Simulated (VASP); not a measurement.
OSZICAR of a VASP run on Ga31SnAs32:

**OSZICAR**
```
       N       E                     dE             d eps       ncg     rms          rms(c)
DAV:   1     0.157389205990E+04    0.15739E+04   -0.94148E+04   328   0.112E+03
DAV:   2    -0.598792889662E+02   -0.16338E+04   -0.15506E+04   420   0.201E+02
DAV:   3    -0.250554121163E+03   -0.19067E+03   -0.18607E+03   400   0.719E+01
DAV:   4    -0.256825227202E+03   -0.62711E+01   -0.62019E+01   376   0.134E+01
DAV:   5    -0.256971890719E+03   -0.14666E+00   -0.14579E+00   400   0.203E+00    0.215E+01
RMM:   6    -0.250837002333E+03    0.61349E+01   -0.85882E+00   328   0.401E+00    0.127E+01
RMM:   7    -0.249989956107E+03    0.84705E+00   -0.12610E+01   328   0.475E+00    0.286E+00
RMM:   8    -0.249890129512E+03    0.99827E-01   -0.21896E+00   328   0.253E+00    0.102E+00
RMM:   9    -0.249827858265E+03    0.62271E-01   -0.24386E-01   335   0.836E-01    0.257E-01
RMM:  10    -0.249839259126E+03   -0.11401E-01   -0.76549E-02   340   0.385E-01    0.350E-01
RMM:  11    -0.249834000010E+03    0.52591E-02   -0.31791E-02   328   0.276E-01    0.849E-02
RMM:  12    -0.249834543359E+03   -0.54335E-03   -0.46380E-03   339   0.110E-01    0.101E-01
RMM:  13    -0.249834159492E+03    0.38387E-03   -0.51578E-04   332   0.446E-02    0.424E-02
RMM:  14    -0.249834109332E+03    0.50159E-04   -0.67758E-04   331   0.344E-02    0.783E-03
RMM:  15    -0.249834114132E+03   -0.48001E-05   -0.96122E-05   322   0.161E-02
   1 F= -.24983411E+03 E0= -.24978979E+03  d E =-.249834E+03
       N       E                     dE             d eps       ncg     rms          rms(c)
DAV:   1    -0.250263443783E+03   -0.42933E+00   -0.17360E+01   336   0.647E+00    0.169E+00
RMM:   2    -0.250353321220E+03   -0.89877E-01   -0.12721E+00   329   0.152E+00    0.496E-01
RMM:   3    -0.250370455972E+03   -0.17135E-01   -0.21468E-01   340   0.643E-01    0.412E-01
RMM:   4    -0.250370620060E+03   -0.16409E-03   -0.25893E-02   344   0.249E-01    0.246E-01
RMM:   5    -0.250370440232E+03    0.17983E-03   -0.73258E-03   335   0.135E-01    0.428E-02
RMM:   6    -0.250370526670E+03   -0.86438E-04   -0.13465E-03   356   0.559E-02    0.231E-02
RMM:   7    -0.250370551370E+03   -0.24700E-04   -0.24645E-04   313   0.242E-02    0.930E-03
RMM:   8    -0.250370556331E+03   -0.49609E-05   -0.45528E-05   225   0.102E-02
   2 F= -.25037056E+03 E0= -.25033539E+03  d E =-.536442E+00
       N       E                     dE             d eps       ncg     rms          rms(c)
DAV:   1    -0.250462463360E+03   -0.91912E-01   -0.72323E+00   336   0.419E+00    0.989E-01
RMM:   2    -0.250495615709E+03   -0.33152E-01   -0.51361E-01   329   0.986E-01    0.308E-01
RMM:   3    -0.250502118607E+03   -0.65029E-02   -0.83474E-02   341   0.420E-01    0.209E-01
RMM:   4    -0.250502190706E+03   -0.72099E-04   -0.12757E-02   338   0.175E-01    0.859E-02
RMM:   5    -0.250502354543E+03   -0.16384E-03   -0.25288E-03   348   0.790E-02    0.353E-02
RMM:   6    -0.250502404336E+03   -0.49794E-04   -0.58230E-04   348   0.350E-02    0.122E-02
RMM:   7    -0.250502411261E+03   -0.69243E-05   -0.89442E-05   263   0.146E-02
   3 F= -.25050241E+03 E0= -.25048232E+03  d E =-.668297E+00
       N       E                     dE             d eps       ncg     rms          rms(c)
DAV:   1    -0.250510420385E+03   -0.80160E-02   -0.15137E+00   352   0.196E+00    0.420E-01
RMM:   2    -0.250517099916E+03   -0.66795E-02   -0.10445E-01   329   0.450E-01    0.131E-01
RMM:   3    -0.250518547443E+03   -0.14475E-02   -0.17483E-02   344   0.191E-01    0.821E-02
RMM:   4    -0.250518539130E+03    0.83126E-05   -0.24800E-03   338   0.790E-02    0.300E-02
RMM:   5    -0.250518576220E+03   -0.37090E-04   -0.49381E-04   347   0.348E-02    0.152E-02
RMM:   6    -0.250518584500E+03   -0.82800E-05   -0.11686E-04   272   0.155E-02    0.619E-03
RMM:   7    -0.250518584894E+03   -0.39434E-06   -0.15386E-05   203   0.637E-03
   4 F= -.25051858E+03 E0= -.25050541E+03  d E =-.684471E+00
       N       E                     dE             d eps       ncg     rms          rms(c)
DAV:   1    -0.250597675713E+03   -0.79091E-01   -0.41438E+00   328   0.326E+00    0.687E-01
RMM:   2    -0.250617562857E+03   -0.19887E-01   -0.27902E-01   328   0.796E-01    0.235E-01
RMM:   3    -0.250621107667E+03   -0.35448E-02   -0.43262E-02   351   0.325E-01    0.190E-01
RMM:   4    -0.250620972063E+03    0.13560E-03   -0.51574E-03   333   0.125E-01    0.866E-02
RMM:   5    -0.250621080839E+03   -0.10878E-03   -0.15010E-03   340   0.649E-02    0.292E-02
RMM:   6    -0.250621084862E+03   -0.40228E-05   -0.49059E-04   339   0.322E-02    0.188E-02
RMM:   7    -0.250621085436E+03   -0.57411E-06   -0.81594E-05   269   0.150E-02
   5 F= -.25062109E+03 E0= -.25061470E+03  d E =-.102501E+00
       N       E                     dE             d eps       ncg     rms          rms(c)
DAV:   1    -0.250624195177E+03   -0.31103E-02   -0.46509E-01   360   0.112E+00    0.213E-01
RMM:   2    -0.250626409965E+03   -0.22148E-02   -0.30972E-02   329   0.265E-01    0.741E-02
RMM:   3    -0.250626852561E+03   -0.44260E-03   -0.49924E-03   355   0.109E-01    0.512E-02
RMM:   4    -0.250626839464E+03    0.13097E-04   -0.58582E-04   333   0.419E-02    0.216E-02
RMM:   5    -0.250626851993E+03   -0.12529E-04   -0.15751E-04   322   0.210E-02    0.101E-02
RMM:   6    -0.250626852526E+03   -0.53270E-06   -0.52038E-05   255   0.106E-02
   6 F= -.25062685E+03 E0= -.25062207E+03  d E =-.108268E+00
       N       E                     dE             d eps       ncg     rms          rms(c)
DAV:   1    -0.250638739450E+03   -0.11887E-01   -0.39377E-01   328   0.116E+00    0.231E-01
RMM:   2    -0.250640857978E+03   -0.21185E-02   -0.27400E-02   328   0.299E-01    0.780E-02
RMM:   3    -0.250641274744E+03   -0.41677E-03   -0.45671E-03   355   0.121E-01    0.504E-02
RMM:   4    -0.250641255439E+03    0.19305E-04   -0.53561E-04   333   0.456E-02    0.179E-02
RMM:   5    -0.250641266883E+03   -0.11445E-04   -0.13012E-04   340   0.214E-02    0.920E-03
RMM:   6    -0.250641266040E+03    0.84311E-06   -0.34143E-05   242   0.997E-03
   7 F= -.25064127E+03 E0= -.25063668E+03  d E =-.144135E-01
       N       E                     dE             d eps       ncg     rms          rms(c)
DAV:   1    -0.250643419402E+03   -0.21525E-02   -0.19721E-01   348   0.822E-01    0.164E-01
RMM:   2    -0.250644494425E+03   -0.10750E-02   -0.13847E-02   328   0.212E-01    0.550E-02
RMM:   3    -0.250644709672E+03   -0.21525E-03   -0.23305E-03   356   0.865E-02    0.359E-02
RMM:   4    -0.250644699499E+03    0.10173E-04   -0.27336E-04   333   0.325E-02    0.130E-02
RMM:   5    -0.250644705248E+03   -0.57492E-05   -0.64961E-05   279   0.153E-02
   8 F= -.25064471E+03 E0= -.25064027E+03  d E =-.178527E-01
       N       E                     dE             d eps       ncg     rms          rms(c)
DAV:   1    -0.250644725232E+03   -0.25733E-04   -0.46479E-03   384   0.128E-01    0.272E-02
RMM:   2    -0.250644757682E+03   -0.32450E-04   -0.38661E-04   328   0.357E-02    0.938E-03
RMM:   3    -0.250644763479E+03   -0.57974E-05   -0.60759E-05   252   0.146E-02    0.614E-03
RMM:   4    -0.250644763411E+03    0.68414E-07   -0.78806E-06   191   0.560E-03
   9 F= -.25064476E+03 E0= -.25064033E+03  d E =-.179109E-01
       N       E                     dE             d eps       ncg     rms          rms(c)
DAV:   1    -0.250646647394E+03   -0.18839E-02   -0.12628E-01   336   0.657E-01    0.132E-01
RMM:   2    -0.250647359609E+03   -0.71221E-03   -0.93045E-03   328   0.171E-01    0.427E-02
RMM:   3    -0.250647488383E+03   -0.12877E-03   -0.14760E-03   351   0.688E-02    0.266E-02
RMM:   4    -0.250647487073E+03    0.13096E-05   -0.18446E-04   334   0.262E-02    0.101E-02
RMM:   5    -0.250647490750E+03   -0.36769E-05   -0.44744E-05   252   0.125E-02
  10 F= -.25064749E+03 E0= -.25064287E+03  d E =-.272734E-02
```

Question: Which electronic solver shows in the log?

Answer: It is blocked Davidson (ALGO = Normal, or the opening steps of other solvers) and then RMM-DIIS (ALGO = Fast or VeryFast). The INCAR had ALGO = Fast.

Question: Can the final energy be trusted as converged?

Answer: The run converged. It stopped with EDIFF = 1E-5, NELM = 100, NSW = 60 and EDIFFG = -0.03 after 10 ionic steps (PBE GGA, plane waves, VASP's PBE PAW potentials (set 64)). The cell is charged, with a uniform compensating background. The supercell is sampled at Γ alone, which is coarse: total energies, pressure and levels can be off, energies of defects by several tenths of an eV.

The cell is a supercell with a defect, built from GaAs (zinc blende): Sn_Ga, charge -3. Sn on a Ga site is a donor, so the added electrons fill conduction-band states of the host, and this is not a bound charge state of the defect. The run is not spin-polarised, so no state with unpaired spins was tried.
